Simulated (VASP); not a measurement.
An input for Quantum ESPRESSO's pw.x (written as the equivalent of a VASP run, and not itself run):

```
&CONTROL
  calculation = 'vc-relax'
  pseudo_dir = './pseudo'
  outdir = './out'
  tprnfor = .true.
  tstress = .true.
  nstep = 60
  forc_conv_thr = 0.00078
/
&SYSTEM
  ibrav = 0
  nat = 4
  ntyp = 4
  ecutwfc = 88
  occupations = 'smearing'
  smearing = 'gaussian'
  degauss = 0.003675
  input_dft = 'pz'
/
&ELECTRONS
  conv_thr = 7.3e-08
  electron_maxstep = 100
/
&IONS
/
&CELL
/
ATOMIC_SPECIES
  Na 22.990 Na.upf
  C 12.011 C.upf
  N 14.007 N.upf
  O 15.999 O.upf
CELL_PARAMETERS angstrom
     1.7484538    1.0094699    4.9556944
    -1.7484538    1.0094699    4.9556944
    -0.0000000   -2.0189407    4.9556944
ATOMIC_POSITIONS crystal
  Na   0.4957644  0.4957644  0.4957644
  C    0.9989078  0.9989078  0.9989078
  N    0.0786034  0.0786034  0.0786034
  O    0.9167174  0.9167174  0.9167174
K_POINTS automatic
  7 7 7 0 0 0
```

Q: Write the VASP files for the same calculation (LDA).

A: This is not unique; one that fits is 
**KPOINTS**
```
Automatic mesh
0
Gamma
7 7 7
0 0 0
```

### INCAR
```
ISIF=3   ! ions, shape and volume
IBRION=2   ! conjugate gradients
LREAL=F
ISMEAR=0
EDIFFG=-0.02
LWAVE=F
EDIFF=1E-6   ! SCF stop (eV)
PREC=Accurate
ENCUT=520   ! plane-wave cut-off (eV)
NSW=60
LCHARG=F
ALGO=Normal
NELM=100
SYSTEM=NaCNO
LASPH=T
SIGMA=0.05   ! width (eV)
```

**POSCAR**
```
NaCNO
1.0
  1.7484537844   1.0094698846   4.9556944450
 -1.7484537844   1.0094698846   4.9556944450
  0.0000000000  -2.0189407004   4.9556944405
Na C N O
1 1 1 1
Cart
 -0.0000000000  -0.0000004617   7.3705702695
  0.0000000000  -0.0000009302  14.8508457444
  0.0000000000  -0.0000000734   1.1686031304
  0.0000000000  -0.0000008536  13.6289142781
```

POTCAR, in this order: Na_pv C N O (LDA.64 set). Program: vasp_std.

The two are equivalent in intent, not identical: the potentials are each code's own (VASP's PAW set, PseudoDojo norm-conserving files in pw.x), so ENCUT and ecutwfc are chosen apart and not converted; conv_thr bounds pw.x's estimated SCF error, while EDIFF bounds the energy change between steps; forc_conv_thr acts on force components and is met together with etot_conv_thr.

The structure comes from a computed database's NaCNO entry (R3m); how it stands against other phases isn't given here. This run relaxes it. Symmetry was kept, so distortions that lower it aren't found. The start is the result of an earlier pass.
